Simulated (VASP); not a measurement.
Level of theory: PBE GGA, VASP's PBE PAW potentials (set 64) (plane waves; VASP 6.6.1).

VASP input:

**INCAR**
```
ALGO  =  Normal
GGA  =  PE   ! PBE
ISMEAR  =  0   ! Gaussian
LEPSILON  =  .TRUE.
PREC  =  Accurate
LREAL  =  .FALSE.   ! projection in real space or not
NSW  =  1
NELM  =  100   ! most electronic steps
LWAVE  =  .FALSE.
IBRION  =  8
SIGMA  =  0.05
ISIF  =  2   ! forces and stress, cell fixed
LCHARG  =  .FALSE.
ENCUT  =  400   ! plane-wave cut-off (eV)
SYSTEM  =  Ta2N
LMAXMIX  =  6   ! l cut-off of mixed one-centre charges
LASPH  =  .TRUE.   ! aspherical one-centre terms
EDIFF  =  1E-8
```

### POSCAR
```
Ta2N
1
    2.9055310000     0.0000000000     0.0000000000
   -1.4527650000     2.5162630000     0.0000000000
    0.0000000000     0.0000000000    16.3510660000
N Ta
1 2
Direct
  0.0000000000   0.0000000000   0.5000000000
  0.3333330000   0.6666670000   0.5718930000
  0.6666670000   0.3333330000   0.4281070000
```

KPOINTS:
```
Regular mesh
0
gamma
  7 7 1
```

POTCAR, in this order: N Ta_pv (PBE.64 set). Program: vasp_std.

Output

**OUTCAR**
```
 ion  position               nearest neighbor table
   1  0.000  0.000  0.500-   2 2.05   3 2.05   2 2.05   3 2.05   3 2.05   2 2.05
   2  0.333  0.667  0.572-   1 2.05   1 2.05   1 2.05   3 2.89   3 2.89   3 2.89
   3  0.667  0.333  0.428-   1 2.05   1 2.05   1 2.05   2 2.89   2 2.89   2 2.89
  LATTYP: Found a hexagonal cell.
 ALAT       =     2.9055310000
 C/A-ratio  =     5.6275654949
 Subroutine PRICEL returns:
 Original cell was already a primitive cell.
 Subroutine GETGRP returns: Found 12 space group operations
The static configuration has the point symmetry D_3d.
The dynamic configuration has the point symmetry D_3d.
 Subroutine INISYM returns: Found 12 space group operations
 Subroutine IBZKPT returns following result:
 Found      8 irreducible k-points:

 Following reciprocal coordinates:
            Coordinates               Weight
  0.000000  0.000000  0.000000      1.000000
  0.142857  0.000000  0.000000      6.000000
  0.285714  0.000000  0.000000      6.000000
  0.428571  0.000000  0.000000      6.000000
  0.142857  0.142857  0.000000      6.000000
  0.285714  0.142857  0.000000     12.000000
  0.428571  0.142857  0.000000      6.000000
  0.285714  0.285714  0.000000      6.000000
 Subroutine IBZKPT_HF returns following result:
   k-points           NKPTS =      8   k-points in BZ     NKDIM =      8   number of bands    NBANDS=     17
   number of dos      NEDOS =    301   number of ions     NIONS =      3
   total plane-waves  NPLWV =  43200
   dimension x,y,z NGX =    20 NGY =   20 NGZ =  108
   dimension x,y,z NGXF=    40 NGYF=   40 NGZF=  216
   ions per type =               1   2
   PREC   = accura    normal or accurate (medium, high low for compatibility)
   ISTART =      0    job   : 0-new  1-cont  2-samecut
   ICHARG =      2    charge: 1-file 2-atom 10-const
   ISPIN  =      1    spin polarized calculation?
   LNONCOLLINEAR =      F non collinear calculations
   LSORBIT =      F    spin-orbit coupling
   INIWAV =      1    electr: 0-lowe 1-rand  2-diag
   ENCUT  =  400.0 eV  29.40 Ry    5.42 a.u.   4.74  4.74 26.66*2*pi/ulx,y,z
   NELM   =    100;   NELMIN=  2; NELMDL= -5     # of ELM steps
   EDIFF  = 0.1E-07   stopping-criterion for ELM
   LREAL  =      F    real-space projection
   NLSPLINE    = F    spline interpolate recip. space projectors
   LMAXMIX     =    6 max onsite mixed and CHGCAR
   VOSKOWN=      0    Vosko Wilk Nusair interpolation
   EDIFFG = 0.1E-06   stopping-criterion for IOM
   NSW    =      1    number of steps for IOM
   NBLOCK =      1;   KBLOCK =      1    inner block; outer block
   IBRION =      8    ionic relax: 0-MD 1-quasi-New 2-CG
   NFREE  =      0    steps in history (QN), initial steepest desc. (CG)
   ISIF   =      2    stress and relaxation
   ISYM   =      2    0-nonsym 1-usesym 2-fastsym
   TEIN   =    0.0    initial temperature
   TEBEG  =    0.0;   TEEND  =   0.0 temperature during run
   SMASS  =  -3.00    Nose mass-parameter (am)
   PSTRESS=    0.0 pullay stress
   NELECT =      27.0000    total number of electrons
   EFERMI =   0.00;   METHOD = LEGACY
   ISMEAR =     0;   SIGMA  =   0.05  broadening in eV -4-tet -1-fermi 0-gaus
   IALGO  =     38    algorithm
   LDIAG  =      T    sub-space diagonalisation (order eigenvalues)
   IMIX   =      4    mixing-type and parameters
     AMIX     =   0.40;   BMIX     =  1.00
     AMIX_MAG =   1.60;   BMIX_MAG =  1.00
     AMIN     =   0.10
   GGA     = PE    functional components
   VOSKOWN =     0    Vosko Wilk Nusair interpolation
   LHFCALC =     F    Hartree Fock is set to
   LHFONE  =     F    Hartree Fock one center treatment
   AEXX    =    0.0000 exact exchange contribution
   IVDW    =     0    specifies the selected vdW correction
   LEPSILON=     T    determine dielectric tensor
   LRPA    =     F    only Hartree local field effects (RPA)
...
```

### OSZICAR
```
...
RMM:   9    -0.268095751978E+00    0.66115E-06    0.11583E-06   472   0.207E-03    0.256E-04
RMM:  10    -0.268097923416E+00   -0.21714E-05   -0.71092E-07   526   0.851E-04    0.159E-04
RMM:  11    -0.268098902987E+00   -0.97957E-06    0.63257E-07   483   0.313E-04    0.529E-05
RMM:  12    -0.268098583244E+00    0.31974E-06   -0.70255E-07   483   0.184E-04    0.255E-05
RMM:  13    -0.268098491954E+00    0.91290E-07   -0.32996E-07   506   0.143E-04    0.212E-05
RMM:  14    -0.268098567079E+00   -0.75125E-07   -0.56585E-07   485   0.112E-04    0.126E-05
RMM:  15    -0.268098518409E+00    0.48669E-07   -0.35839E-07   521   0.114E-04    0.579E-06
RMM:  16    -0.268098515277E+00    0.31320E-08   -0.56463E-07   503   0.103E-04    0.271E-06
RMM:  17    -0.268098537735E+00   -0.22458E-07   -0.43951E-07   511   0.984E-05    0.909E-07
RMM:  18    -0.268098537669E+00    0.65709E-10   -0.52875E-07   506   0.959E-05    0.646E-07
RMM:  19    -0.268098535737E+00    0.19319E-08   -0.50377E-07   433   0.950E-05    0.499E-07
RMM:  20    -0.268098533285E+00    0.24523E-08   -0.53208E-07   423   0.950E-05    0.133E-07
RMM:  21    -0.268098533339E+00   -0.53571E-10   -0.51151E-07   418   0.949E-05    0.113E-07
RMM:  22    -0.268098533748E+00   -0.40924E-09   -0.52826E-07   413   0.949E-05    0.668E-08
 Linear response progress:
  Degree of freedom:   3/  4
       N       E                     dE             d eps       ncg     rms          rms(c)
RMM:   1    -0.126947319474E+00   -0.12695E+00    0.12547E+01   865   0.282E+01
RMM:   2    -0.156338764047E+00   -0.29391E-01   -0.45660E-02  1289   0.180E+00    0.278E-01
RMM:   3    -0.155687395412E+00    0.65137E-03   -0.90288E-03  1444   0.547E-01    0.162E-01
RMM:   4    -0.154730201876E+00    0.95719E-03   -0.11928E-03  1649   0.211E-01    0.419E-02
RMM:   5    -0.154576890618E+00    0.15331E-03   -0.28488E-04  1810   0.613E-02    0.132E-02
RMM:   6    -0.154575855575E+00    0.10350E-05   -0.18827E-04  1551   0.309E-02    0.220E-03
RMM:   7    -0.154576254685E+00   -0.39911E-06   -0.79411E-05  1795   0.117E-02    0.194E-03
RMM:   8    -0.154576339937E+00   -0.85252E-07   -0.53212E-05  1774   0.603E-03    0.101E-03
RMM:   9    -0.154577255813E+00   -0.91588E-06   -0.35814E-05  1739   0.315E-03    0.338E-04
RMM:  10    -0.154578912657E+00   -0.16568E-05   -0.25126E-05  1678   0.216E-03    0.162E-04
RMM:  11    -0.154579936658E+00   -0.10240E-05   -0.15898E-05  1902   0.144E-03    0.540E-05
RMM:  12    -0.154580270594E+00   -0.33394E-06   -0.11354E-05  2099   0.104E-03    0.712E-05
RMM:  13    -0.154580292780E+00   -0.22186E-07   -0.85466E-06  2189   0.783E-04    0.873E-05
RMM:  14    -0.154580077327E+00    0.21545E-06   -0.62308E-06  2044   0.639E-04    0.120E-04
RMM:  15    -0.154580057705E+00    0.19622E-07   -0.48225E-06  2221   0.520E-04    0.136E-04
RMM:  16    -0.154579932550E+00    0.12515E-06   -0.34936E-06  2117   0.449E-04    0.157E-04
RMM:  17    -0.154579873483E+00    0.59066E-07   -0.27936E-06  2198   0.389E-04    0.166E-04
RMM:  18    -0.154580092090E+00   -0.21861E-06   -0.21144E-06  2115   0.348E-04    0.138E-04
RMM:  19    -0.154580312505E+00   -0.22042E-06   -0.15767E-06  2171   0.315E-04    0.111E-04
RMM:  20    -0.154580306151E+00    0.63542E-08   -0.10960E-06  2244   0.267E-04    0.116E-04
RMM:  21    -0.154580322069E+00   -0.15918E-07   -0.94841E-07  2236   0.242E-04    0.114E-04
RMM:  22    -0.154580594512E+00   -0.27244E-06   -0.73860E-07  2239   0.247E-04    0.734E-05
RMM:  23    -0.154580672381E+00   -0.77869E-07   -0.52318E-07  2254   0.211E-04    0.636E-05
RMM:  24    -0.154580736141E+00   -0.63760E-07   -0.40859E-07  2277   0.199E-04    0.551E-05
RMM:  25    -0.154580804187E+00   -0.68046E-07   -0.34155E-07  2260   0.190E-04    0.459E-05
RMM:  26    -0.154580835484E+00   -0.31297E-07   -0.19492E-07  2318   0.181E-04    0.418E-05
RMM:  27    -0.154580939663E+00   -0.10418E-06   -0.79708E-08  2247   0.179E-04    0.261E-05
RMM:  28    -0.154580952619E+00   -0.12955E-07   -0.37156E-08  2324   0.170E-04    0.246E-05
RMM:  29    -0.154580945051E+00    0.75679E-08   -0.19980E-08  2299   0.166E-04    0.263E-05
 Linear response progress:
  Degree of freedom:   4/  4
       N       E                     dE             d eps       ncg     rms          rms(c)
RMM:   1    -0.238975811948E+00   -0.23898E+00    0.11801E+01   276   0.284E+01
RMM:   2    -0.274225157272E+00   -0.35249E-01   -0.57656E-02   425   0.201E+00    0.615E-01
RMM:   3    -0.274636790316E+00   -0.41163E-03   -0.80681E-03   456   0.440E-01    0.366E-01
RMM:   4    -0.275015479999E+00   -0.37869E-03   -0.35054E-03   475   0.280E-01    0.111E-01
RMM:   5    -0.274441036561E+00    0.57444E-03   -0.10532E-03   468   0.151E-01    0.345E-02
RMM:   6    -0.274243858241E+00    0.19718E-03   -0.17448E-04   497   0.719E-02    0.118E-02
RMM:   7    -0.274227762264E+00    0.16096E-04   -0.22252E-05   504   0.216E-02    0.540E-03
RMM:   8    -0.274219417278E+00    0.83450E-05   -0.13668E-05   476   0.119E-02    0.155E-03
RMM:   9    -0.274218142186E+00    0.12751E-05   -0.50945E-06   535   0.518E-03    0.910E-04
RMM:  10    -0.274219699524E+00   -0.15573E-05   -0.48664E-06   515   0.188E-03    0.559E-04
RMM:  11    -0.274220830001E+00   -0.11305E-05   -0.25069E-06   488   0.144E-03    0.153E-04
RMM:  12    -0.274220792655E+00    0.37346E-07   -0.23879E-06   519   0.701E-04    0.921E-05
RMM:  13    -0.274220467515E+00    0.32514E-06   -0.23786E-06   479   0.614E-04    0.638E-05
RMM:  14    -0.274220634772E+00   -0.16726E-06   -0.27401E-06   492   0.427E-04    0.318E-05
RMM:  15    -0.274220543245E+00    0.91527E-07   -0.23897E-06   500   0.324E-04    0.249E-05
RMM:  16    -0.274220559195E+00   -0.15950E-07   -0.21909E-06   515   0.261E-04    0.131E-05
RMM:  17    -0.274220624648E+00   -0.65452E-07   -0.21105E-06   531   0.232E-04    0.771E-06
RMM:  18    -0.274220627250E+00   -0.26021E-08   -0.22033E-06   534   0.207E-04    0.405E-06
RMM:  19    -0.274220635104E+00   -0.78543E-08   -0.21938E-06   571   0.179E-04    0.284E-06
RMM:  20    -0.274220638440E+00   -0.33359E-08   -0.22253E-06   595   0.168E-04    0.274E-06
RMM:  21    -0.274220638864E+00   -0.42431E-09   -0.22049E-06   583   0.161E-04    0.405E-06
RMM:  22    -0.274220640211E+00   -0.13462E-08   -0.22287E-06   580   0.156E-04    0.505E-06
RMM:  23    -0.274220633968E+00    0.62428E-08   -0.22181E-06   584   0.153E-04    0.846E-06
RMM:  24    -0.274220625791E+00    0.81771E-08   -0.22255E-06   610   0.150E-04    0.118E-05
RMM:  25    -0.274220627662E+00   -0.18712E-08   -0.22295E-06   598   0.147E-04    0.114E-05
RMM:  26    -0.274220627292E+00    0.36980E-09   -0.22303E-06   599   0.145E-04    0.130E-05
RMM:  27    -0.274220629554E+00   -0.22623E-08   -0.22338E-06   614   0.145E-04    0.931E-06
RMM:  28    -0.274220649155E+00   -0.19601E-07   -0.22334E-06   707   0.152E-04    0.626E-06
RMM:  29    -0.274220654493E+00   -0.53377E-08   -0.22358E-06   637   0.142E-04    0.292E-06
RMM:  30    -0.274220664842E+00   -0.10349E-07   -0.22306E-06   639   0.141E-04    0.384E-06
RMM:  31    -0.274220662635E+00    0.22072E-08   -0.22378E-06   635   0.142E-04    0.166E-06
RMM:  32    -0.274220660853E+00    0.17821E-08   -0.22361E-06   605   0.140E-04    0.812E-07
RMM:  33    -0.274220662303E+00   -0.14505E-08   -0.22359E-06   625   0.140E-04    0.432E-07
RMM:  34    -0.274220662203E+00    0.10070E-09   -0.22311E-06   581   0.139E-04    0.239E-07
RMM:  35    -0.274220662285E+00   -0.82166E-10   -0.22311E-06   577   0.139E-04    0.265E-07
RMM:  36    -0.274220661462E+00    0.82255E-09   -0.22275E-06   575   0.139E-04    0.167E-07
RMM:  37    -0.274220661261E+00    0.20126E-09   -0.22282E-06   575   0.139E-04    0.208E-07
RMM:  38    -0.274220661160E+00    0.10138E-09   -0.22253E-06   571   0.139E-04    0.203E-07
RMM:  39    -0.274220661209E+00   -0.49818E-10   -0.22256E-06   573   0.139E-04    0.173E-07
RMM:  40    -0.274220661370E+00   -0.16112E-09   -0.22207E-06   574   0.139E-04    0.201E-07
 Linear response finished
```

OUTCAR:
```
------------------------ aborting loop because EDIFF is reached ----------------------------------------

 HEAD OF MICROSCOPIC STATIC DIELECTRIC TENSOR (INDEPENDENT PARTICLE, excluding Hartree and local field effects)
 ------------------------------------------------------
          23.076917     0.000005    -0.000000
           0.000005    23.076905     0.000000
          -0.000000     0.000000     8.781317
 ------------------------------------------------------

 MACROSCOPIC STATIC DIELECTRIC TENSOR (including local field effects in DFT)
 ------------------------------------------------------
          22.935327     0.000005    -0.000000
           0.000005    22.935315    -0.000000
          -0.000000     0.000000     1.615627
 ------------------------------------------------------

 PIEZOELECTRIC TENSOR (including local field effects)  for field in x, y, z        (e  Angst)
          XX          YY          ZZ          XY          YZ          ZX
  --------------------------------------------------------------------------------
  x     0.00000     0.00000     0.00000     0.00000     0.00000     0.00000
  y     0.00000     0.00000     0.00000     0.00000     0.00000     0.00000
  z     0.00000     0.00000     0.00000     0.00000     0.00000     0.00000

 PIEZOELECTRIC TENSOR (including local field effects)  for field in x, y, z        (C/m^2)
          XX          YY          ZZ          XY          YZ          ZX
  --------------------------------------------------------------------------------
  x     0.00000     0.00000     0.00000     0.00000     0.00000     0.00000
  y     0.00000     0.00000     0.00000     0.00000     0.00000     0.00000
  z     0.00000     0.00000     0.00000     0.00000     0.00000     0.00000

 BORN EFFECTIVE CHARGES (including local field effects) (in |e|, cummulative output)
 ---------------------------------------------------------------------------------
 ion    1
    1     1.42390     0.00000    -0.00000
    2     0.00000     1.42390     0.00000
    3     0.00000     0.00000     0.06267
 ion    2
    1    -0.71195    -0.00000    -0.00000
    2    -0.00000    -0.71195     0.00000
    3     0.00000     0.00000    -0.03133
 ion    3
    1    -0.71195    -0.00000    -0.00000
    2    -0.00000    -0.71195     0.00000
    3     0.00000     0.00000    -0.03133

   1 f  =   22.087410 THz   138.779288 2PiTHz  736.756684 cm-1    91.346146 meV
             X         Y         Z           dx          dy          dz
      0.000000  0.000000  8.175533    -0.000000    0.000000    0.981208
     -0.000001  1.677510  9.351060     0.000000   -0.000000   -0.136439
      1.452767  0.838753  7.000006     0.000000   -0.000000   -0.136439

   2 f  =   19.740140 THz   124.030957 2PiTHz  658.460189 cm-1    81.638622 meV
             X         Y         Z           dx          dy          dz
      0.000000  0.000000  8.175533     0.929810    0.313386    0.000000
     -0.000001  1.677510  9.351060    -0.129314   -0.043584    0.000000
      1.452767  0.838753  7.000006    -0.129314   -0.043584    0.000000

   3 f  =   19.740133 THz   124.030916 2PiTHz  658.459973 cm-1    81.638595 meV
             X         Y         Z           dx          dy          dz
      0.000000  0.000000  8.175533     0.313386   -0.929810   -0.000000
     -0.000001  1.677510  9.351060    -0.043584    0.129314   -0.000000
      1.452767  0.838753  7.000006    -0.043584    0.129314   -0.000000

   4 f  =    6.383978 THz    40.111719 2PiTHz  212.946596 cm-1    26.402001 meV
             X         Y         Z           dx          dy          dz
      0.000000  0.000000  8.175533     0.000000   -0.000000    0.000000
     -0.000001  1.677510  9.351060    -0.000000    0.000000   -0.707107
      1.452767  0.838753  7.000006     0.000000   -0.000000    0.707107

   5 f  =    3.669697 THz    23.057388 2PiTHz  122.407926 cm-1    15.176642 meV
             X         Y         Z           dx          dy          dz
      0.000000  0.000000  8.175533     0.000000   -0.000000    0.000000
     -0.000001  1.677510  9.351060     0.670071    0.225843    0.000000
      1.452767  0.838753  7.000006    -0.670071   -0.225843    0.000000

   6 f  =    3.669696 THz    23.057381 2PiTHz  122.407886 cm-1    15.176637 meV
             X         Y         Z           dx          dy          dz
      0.000000  0.000000  8.175533     0.000000   -0.000000   -0.000000
     -0.000001  1.677510  9.351060     0.225843   -0.670071   -0.000000
      1.452767  0.838753  7.000006    -0.225843    0.670071   -0.000000

   7 f/i=    0.000187 THz     0.001173 2PiTHz    0.006229 cm-1     0.000772 meV
             X         Y         Z           dx          dy          dz
      0.000000  0.000000  8.175533     0.016128    0.192310   -0.000000
     -0.000001  1.677510  9.351060     0.057981    0.691387   -0.000000
      1.452767  0.838753  7.000006     0.057981    0.691387   -0.000000

   8 f/i=    0.000187 THz     0.001173 2PiTHz    0.006229 cm-1     0.000772 meV
             X         Y         Z           dx          dy          dz
      0.000000  0.000000  8.175533    -0.192310    0.016128    0.000000
     -0.000001  1.677510  9.351060    -0.691387    0.057981    0.000000
      1.452767  0.838753  7.000006    -0.691387    0.057981    0.000000

   9 f/i=    0.000911 THz     0.005726 2PiTHz    0.030400 cm-1     0.003769 meV
             X         Y         Z           dx          dy          dz
      0.000000  0.000000  8.175533     0.000000    0.000000    0.192954
     -0.000001  1.677510  9.351060     0.000000    0.000000    0.693819
      1.452767  0.838753  7.000006     0.000000    0.000000    0.693819

 MACROSCOPIC STATIC DIELECTRIC TENSOR IONIC CONTRIBUTION
 ------------------------------------------------------
           0.142802     0.000000     0.000000
           0.000000     0.142802     0.000000
           0.000000     0.000000     0.000221
 ------------------------------------------------------

 ELASTIC MODULI CONTR FROM IONIC RELAXATION (kBar)
 Direction    XX          YY          ZZ          XY          YZ          ZX
 --------------------------------------------------------------------------------
 XX        -742.5121   -404.3637   -729.7291     -0.0001    179.5983      0.0001
...
```
(Selected blocks of OUTCAR.)

At this cut-off the stress carries a Pulay error, which pulls relaxed volumes low. The cell holds a wide vacuum, so values per volume refer to the whole cell. The sheet is metallic in this run, so the static dielectric tensor and Born charges, which leave out the free carriers' response, aren't physical constants of it.

The cell is a hypothetical sheet with vacuum, built from a generated structure and not relaxed: a force of about 3.05 eV/Å along z remains on each Ta atom, so the frequencies aren't those of the equilibrium structure.
